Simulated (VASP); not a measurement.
Band gaps of Mg$_{2}$Sn (antifluorite) from VASP (PAW), without and with spin-orbit coupling. Semilocal levels are at their own relaxed cell, hybrids and mBJ at PBE's; 0.00 means no gap at that level. mBJ is a potential without an energy functional, so only the levels count. Unless said otherwise, spin-orbit coupling is left out, though it shifts the bands of the heavy elements here.

The cell of the mBJ (TB09) run:

Mg$_{2}$Sn is modelled in the cubic space group Fm-3m (No. 225), Pearson symbol cF12. Conventional cell: a = 6.8102 Å, b = 6.8102 Å, c = 6.8102 Å, α = 90.00°, β = 90.00°, γ = 90.00°. Mg on 8c is surrounded by 4 Sn at 2.949 Å and 6 Mg at 3.405 Å. Sn on 4a sees 8 Mg at 2.949 Å (cubic). (Neighbours: up to the widest gap in distance over summed covalent radii, below 1.35, at either atom.)
(The calculation used a cell of 3 atoms; values per cell refer to that cell. The run with spin-orbit coupling has a slightly smaller cell and a cutoff of 350 eV instead of 520 eV.)

| level | gap without SOC (eV) | gap with SOC (eV) | shift (eV) |
|---|---|---|---|
| mBJ (TB09) | 0.15 | (withheld) | (withheld) |

What belongs in the gaps?

- mBJ (TB09), gap with SOC (eV): 0.00
- mBJ (TB09), shift (eV): -0.15 (the gap closes, so this is only the change down to zero; the band edges may move by more)

Only levels that ran to the end are used. Left out are those held back, those with too coarse a band path, GW runs whose mesh misses a band edge, hybrids' fits of cells that aren't cubic and levels without matching references; a question may draw on a part of the rest.

The compound is Mg2Sn in the antifluorite structure.
